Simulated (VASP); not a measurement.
# Cs3SeCl (Pm-3m) in VASP: single point with LDA

Aim: the single point of Cs3SeCl with LDA.

Program: VASP 6.6.1. These are calculated values, not measurements. Logs are shortened: lines on timing, memory, paths and dates and some standing lists are left out, and cuts for length are marked.

### 1 The cell of the first run

It takes space group Pm-3m (No. 221, cubic). Conventional cell: a = 6.935 Å, b = 6.935 Å, c = 6.935 Å, α = 90.00°, β = 90.00°, γ = 90.00°. Se (site symmetry m-3m) has 6 Cs at 3.47 Å within 4.6 Å. Within 4.6 Å of Cs (site symmetry 4/mmm) lie 2 Se at 3.47 Å.

### 2 Single point, LDA

Input file INCAR:

```
PREC = Accurate ; ENCUT = 520
EDIFF = 1E-7 ; ISMEAR = 0
SIGMA = 0.1 ; LREAL = False
LASPH = True ; NELM = 80
ALGO = Normal ; ISIF = 2
LWAVE = False ; LCHARG = False
NBANDS = 28
```

Input file KPOINTS:

```
regular mesh
0
Gamma
  4 4 4
```

Input file POSCAR:

```
Cs3SeCl
1.0
    6.9350000000      0.0000000000      0.0000000000
    0.0000000000      6.9350000000      0.0000000000
    0.0000000000      0.0000000000      6.9350000000
Cl Se Cs
1 1 3
Direct
    0.0000000000      0.0000000000      0.0000000000
    0.5000000000      0.5000000000      0.5000000000
    0.5000000000      0.5000000000      0.0000000000
    0.5000000000      0.0000000000      0.5000000000
    0.0000000000      0.5000000000      0.5000000000
```

Potentials or basis: VASP PAW LDA potentials, release 64 (Cl, Se, Cs_sv).

The run is started by

```
$ cat potpaw_LDA.64/Cl/POTCAR potpaw_LDA.64/Se/POTCAR potpaw_LDA.64/Cs_sv/POTCAR > POTCAR
$ mpirun -np 1 vasp_std > vasp.out
```

OUTCAR:

```text
PREC = Accurate
   ENCUT = 520
   EDIFF = 1E-7
   ISMEAR = 0
   LREAL = False
   LASPH = True
   NELM = 80
   ISIF = 2

 ion  position               nearest neighbor table
   1  0.000  0.000  0.000-
   2  0.500  0.500  0.500-
   3  0.500  0.500  0.000-
   4  0.500  0.000  0.500-
   5  0.000  0.500  0.500-

  LATTYP: Found a simple cubic cell.
 ALAT       =     6.9350000000

  Lattice vectors:

 A1 = (   6.9350000000,   0.0000000000,   0.0000000000)
 A2 = (   0.0000000000,   6.9350000000,   0.0000000000)
 A3 = (   0.0000000000,   0.0000000000,   6.9350000000)

Analysis of symmetry for initial positions (statically):
=====================================================================
 Subroutine PRICEL returns:
 Original cell was already a primitive cell.

 Routine SETGRP: Setting up the symmetry group for a
 simple cubic supercell.

 Subroutine GETGRP returns: Found 48 space group operations
 (whereof 48 operations were pure point group operations)
 out of a pool of 48 trial point group operations.

The static configuration has the point symmetry O_h .

Analysis of symmetry for dynamics (positions and initial velocities):
=====================================================================
 Subroutine PRICEL returns:
 Original cell was already a primitive cell.

 Routine SETGRP: Setting up the symmetry group for a
 simple cubic supercell.

 Subroutine GETGRP returns: Found 48 space group operations
 (whereof 48 operations were pure point group operations)
 out of a pool of 48 trial point group operations.

The dynamic configuration has the point symmetry O_h .

 Subroutine INISYM returns: Found 48 space group operations
 (whereof 48 operations are pure point group operations),
 and found     1 'primitive' translations

----------------------------------------------------------------------------------------

                                     Primitive cell

  volume of cell :     333.5335

  direct lattice vectors                    reciprocal lattice vectors
     6.935000000  0.000000000  0.000000000     0.144196107  0.000000000  0.000000000
     0.000000000  6.935000000  0.000000000     0.000000000  0.144196107  0.000000000
[... 74 lines left out ...]
   ENCUT  =  520.0 eV  38.22 Ry    6.18 a.u.  12.89 12.89 12.89*2*pi/ulx,y,z
   NELM   =     80;   NELMIN=  2; NELMDL= -5     # of ELM steps
   EDIFF  = 0.1E-06   stopping-criterion for ELM
   LREAL  =      F    real-space projection
   EDIFFG = 0.1E-05   stopping-criterion for IOM
   NSW    =      0    number of steps for IOM
   IBRION =     -1    ionic relax: 0-MD 1-quasi-New 2-CG
   NFREE  =      0    steps in history (QN), initial steepest desc. (CG)
   ISIF   =      2    stress and relaxation
   ISYM   =      2    0-nonsym 1-usesym 2-fastsym
   POTIM  = 0.5000    time-step for ionic-motion
   TEBEG  =    0.0;   TEEND  =   0.0 temperature during run
   PSTRESS=    0.0 pullay stress
   NELECT =      40.0000    total number of electrons
   NUPDOWN=      -1.0000    fix difference up-down
   EMIN   =  10.00;   EMAX   =-10.00  energy-range for DOS
   EFERMI =   0.00;   METHOD = LEGACY
   ISMEAR =     0;   SIGMA  =   0.10  broadening in eV -4-tet -1-fermi 0-gaus
   EFERMI_NEDOS =   21; number of points for ismear=-14 and -15
   IALGO  =     38    algorithm
   IMIX   =      4    mixing-type and parameters
     AMIX     =   0.40;   BMIX     =  1.00
     AMIX_MAG =   1.60;   BMIX_MAG =  1.00
  volume/ion in A,a.u.               =      66.71       450.16
  Fermi-wavevector in a.u.,A,eV,Ry     =   0.807325  1.525623  8.867917  0.651774
  Thomas-Fermi vector in A             =   1.915923
   LORBIT       =      0    0 simple, 1 ext, 2 COOP (PROOUT), +10 PAW based schemes
   GGA     = CA    functional components
   LHFCALC =     F    Hartree Fock is set to
   AEXX    =    0.0000 exact exchange contribution
   IVDW    =     0    specifies the selected vdW correction
   LEPSILON=     F    determine dielectric tensor
   LRPA    =     F    only Hartree local field effects (RPA)
 non-spin polarized calculation
 Gauss-broadening in eV      SIGMA  =   0.10
  energy-cutoff  :      520.00
  volume of cell :      333.53
 maximum number of plane-waves:      9045
 NGX is ok and might be reduce to    54
   NGX = 25   NGY = 25   NGZ = 25

 number of electron      40.0000012 magnetization

 Free energy of the ion-electron system (eV)
  ---------------------------------------------------
  ext. energy  EPLUGINS =         0.00000000
  ---------------------------------------------------
  free energy    TOTEN  =       -14.93448445 eV

  energy without entropy =      -14.93448445  energy(sigma->0) =      -14.93448445

 E-fermi :  -0.0369     XC(G=0):  -6.1844

 val. band max:       -0.4976155341   @ k =   0.0000   0.0000   0.0000
 cond. band min:       0.5269214174   @ k =   0.0000   0.0000   0.0000
 fundamental gap:      1.0245369515
 Fermi energy:        -0.0368545596

 k-point     1 :       0.0000    0.0000    0.0000
  band No.  band energies     occupation
      1     -22.4771      2.00000
      2     -22.4468      2.00000
      3     -22.4468      2.00000
      4     -13.7352      2.00000
      5     -10.9297      2.00000
      6      -9.4632      2.00000
[... 299 lines left out ...]
     27       3.5416      0.00000
     28       3.7783      0.00000

------------------------ aborting loop because EDIFF is reached ----------------------------------------

  FORCE on cell =-STRESS in cart. coord.  units (eV):
  Direction    XX          YY          ZZ          XY          YZ          ZX
  --------------------------------------------------------------------------------------
  -------------------------------------------------------------------------------------
  Total       -2.0810429     -2.0810429     -2.0810429     -0.0000000     -0.0000000      0.0000000
  in kB       -9.9965977     -9.9965977     -9.9965977     -0.0000000     -0.0000000      0.0000000
  external PRESSURE =      -9.9965977 kB  Pullay stress =       0.0000000 kB

 VOLUME and BASIS-vectors are now :
 -----------------------------------------------------------------------------
  energy-cutoff  :      520.00
  volume of cell :      333.53
      direct lattice vectors                 reciprocal lattice vectors
     6.935000000  0.000000000  0.000000000     0.144196107  0.000000000  0.000000000
     0.000000000  6.935000000  0.000000000     0.000000000  0.144196107  0.000000000
     0.000000000  0.000000000  6.935000000     0.000000000  0.000000000  0.144196107

 POSITION                                       TOTAL-FORCE (eV/Angst)
 -----------------------------------------------------------------------------------
      0.00000      0.00000      0.00000         0.000000      0.000000      0.000000
      3.46750      3.46750      3.46750         0.000000      0.000000      0.000000
      3.46750      3.46750      0.00000         0.000000      0.000000      0.000000
      3.46750      0.00000      3.46750         0.000000      0.000000      0.000000
      0.00000      3.46750      3.46750         0.000000      0.000000      0.000000
 -----------------------------------------------------------------------------------
    total drift:                                0.000000      0.000000      0.000000

  FREE ENERGIE OF THE ION-ELECTRON SYSTEM (eV)
  ---------------------------------------------------
  free  energy   TOTEN  =       -14.9344844505 eV

  energy  without entropy=      -14.9344844505  energy(sigma->0) =      -14.93448445
```

OSZICAR:

```text
N       E                     dE             d eps       ncg     rms          rms(c)
DAV:   1     0.290411033442E+03    0.29041E+03   -0.14312E+04   560   0.110E+03
DAV:   2     0.187846727152E+02   -0.27163E+03   -0.26486E+03   828   0.194E+02
DAV:   3    -0.172422775718E+02   -0.36027E+02   -0.35956E+02   628   0.777E+01
DAV:   4    -0.179245153536E+02   -0.68224E+00   -0.68192E+00   728   0.130E+01
DAV:   5    -0.179316664118E+02   -0.71511E-02   -0.71504E-02   676   0.131E+00    0.473E+00
DAV:   6    -0.154270555621E+02    0.25046E+01   -0.50426E+00   612   0.567E+00    0.288E+00
DAV:   7    -0.149790726048E+02    0.44798E+00   -0.17566E+00   752   0.329E+00    0.161E+00
DAV:   8    -0.149375192901E+02    0.41553E-01   -0.14642E-01   636   0.146E+00    0.440E-01
DAV:   9    -0.149355567781E+02    0.19625E-02   -0.14611E-01   708   0.111E+00    0.429E-01
DAV:  10    -0.149335480716E+02    0.20087E-02   -0.21192E-02   628   0.429E-01    0.714E-02
DAV:  11    -0.149343854592E+02   -0.83739E-03   -0.16691E-03   636   0.154E-01    0.782E-02
DAV:  12    -0.149344974552E+02   -0.11200E-03   -0.29549E-04   628   0.568E-02    0.337E-02
DAV:  13    -0.149344824445E+02    0.15011E-04   -0.10533E-04   708   0.258E-02    0.204E-02
DAV:  14    -0.149344846843E+02   -0.22398E-05   -0.11668E-05   656   0.121E-02    0.379E-03
DAV:  15    -0.149344843921E+02    0.29216E-06   -0.20332E-06   752   0.396E-03    0.130E-03
DAV:  16    -0.149344844505E+02   -0.58401E-07   -0.56883E-07   524   0.208E-03
   1 F= -.14934484E+02 E0= -.14934484E+02  d E =-.165645E-11
```

stdout:

```text
POSCAR found type information on POSCAR ClSeCs
 POSCAR found :  3 types and       5 ions
 scaLAPACK will be used
 LDA part: xc-table for (Slater(with rela. corr.)+CA(PZ))
 , standard interpolation
 POSCAR, INCAR and KPOINTS ok, starting setup
 FFT: planning ... GRIDC
 FFT: planning ... GRID_SOFT
 FFT: planning ... GRID
 WAVECAR not read
 entering main loop
```

Run time: 84 s. Hardware: 1 thread of Intel Xeon Platinum 8488C (Sapphire Rapids), shared host; peak memory 0.36 GiB.

Results:

```
Free energy            : -14.9345 eV
Pressure               : -1.0 GPa
Band gap on the k mesh : 1.02 eV, direct
```

Caveat: spin-orbit coupling is left out, which moves the levels of the heavy elements. A k mesh can miss the band edges.
